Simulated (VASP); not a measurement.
Output of a VASP run:

**OSZICAR**
```
       N       E                     dE             d eps       ncg     rms          rms(c)
DAV:   1     0.340328290059E+02    0.34033E+02   -0.49151E+03   200   0.980E+02
DAV:   2    -0.603207828604E+01   -0.40065E+02   -0.38218E+02   270   0.165E+02
DAV:   3    -0.111252521172E+02   -0.50932E+01   -0.50819E+01   362   0.520E+01
DAV:   4    -0.113790008932E+02   -0.25375E+00   -0.25323E+00   252   0.110E+01
DAV:   5    -0.113820613001E+02   -0.30604E-02   -0.30603E-02   322   0.140E+00    0.288E+00
DAV:   6    -0.111877308311E+02    0.19433E+00   -0.33606E-01   214   0.260E+00    0.179E+00
DAV:   7    -0.111765662060E+02    0.11165E-01   -0.16084E-01   252   0.199E+00    0.753E-01
DAV:   8    -0.111853304209E+02   -0.87642E-02   -0.24167E-02   252   0.110E+00    0.205E-01
DAV:   9    -0.111854407689E+02   -0.11035E-03   -0.14352E-03   262   0.232E-01    0.852E-02
DAV:  10    -0.111857984394E+02   -0.35767E-03   -0.62143E-04   212   0.160E-01    0.360E-02
DAV:  11    -0.111858045319E+02   -0.60925E-05   -0.56338E-05   244   0.526E-02    0.150E-02
DAV:  12    -0.111858058754E+02   -0.13435E-05   -0.11947E-05   222   0.216E-02    0.933E-04
DAV:  13    -0.111858059495E+02   -0.74094E-07   -0.17012E-07   208   0.366E-03
   1 F= -.11185806E+02 E0= -.11185806E+02  d E =-.151992E-74
```

### OUTCAR
```
------------------------ aborting loop because EDIFF is reached ----------------------------------------
  FORCE on cell =-STRESS in cart. coord.  units (eV):
  Direction    XX          YY          ZZ          XY          YZ          ZX
  --------------------------------------------------------------------------------------
  Total       -0.6668231     -0.6668231     -0.6668231     -0.0000000     -0.0000000      0.0000000
  in kB      -19.6410186    -19.6410186    -19.6410186     -0.0000000     -0.0000000      0.0000000
  external PRESSURE =     -19.6410186 kB  Pullay stress =       0.0000000 kB
  volume of cell :       54.39
      direct lattice vectors                 reciprocal lattice vectors
     0.000000000  3.007293000  3.007293000    -0.166262483  0.166262483  0.166262483
     3.007293000  0.000000000  3.007293000     0.166262483 -0.166262483  0.166262483
     3.007293000  3.007293000  0.000000000     0.166262483  0.166262483 -0.166262483
 POSITION                                       TOTAL-FORCE (eV/Angst)
 -----------------------------------------------------------------------------------
      4.51094      4.51094      4.51094        -0.000000      0.000000     -0.000000
      1.50365      1.50365      1.50365        -0.000000     -0.000000      0.000000
      0.00000      0.00000      0.00000         0.000000     -0.000000     -0.000000
 -----------------------------------------------------------------------------------
    total drift:                                0.000000      0.000000      0.000000
  FREE ENERGIE OF THE ION-ELECTRON SYSTEM (eV)
  ---------------------------------------------------
  free  energy   TOTEN  =       -11.1858059495 eV

  energy  without entropy=      -11.1858059495  energy(sigma->0) =      -11.18580595
```
(Selected blocks of OUTCAR.)

POSCAR:
```
Li2Se
1
    0.0000000000     3.0072930000     3.0072930000
    3.0072930000     0.0000000000     3.0072930000
    3.0072930000     3.0072930000     0.0000000000
Li Se
2 1
Direct
  0.7500000000   0.7500000000   0.7500000000
  0.2500000000   0.2500000000   0.2500000000
  0.0000000000   0.0000000000   0.0000000000
```

Question: Write an INCAR and KPOINTS that could have produced this output.

Answer: This is not unique; one that fits is the input of the run itself, PBE GGA, plane waves, VASP's PBE PAW potentials (set 64).

File KPOINTS:
```
Automatic mesh
0
Gamma
5 5 5
0 0 0
```

### INCAR
```
SYSTEM = Li2Se
PREC = Accurate
ENCUT = 400
EDIFF = 1E-6
NELM = 100
ALGO = Normal
LREAL = .FALSE.
LASPH = .TRUE.
ISMEAR = 0
SIGMA = 0.01
GGA = PE
LMAXMIX = 4
LWAVE = .FALSE.
LCHARG = .FALSE.
ISIF = 2
```

POTCAR, in this order: Li_sv Se (PBE.64 set). Program: vasp_std.

At this cut-off the stress carries a Pulay error, which pulls relaxed volumes low.

The structure comes from a computed database's Li2Se entry; how it stands against other phases isn't given here. The cell was not relaxed at this level.
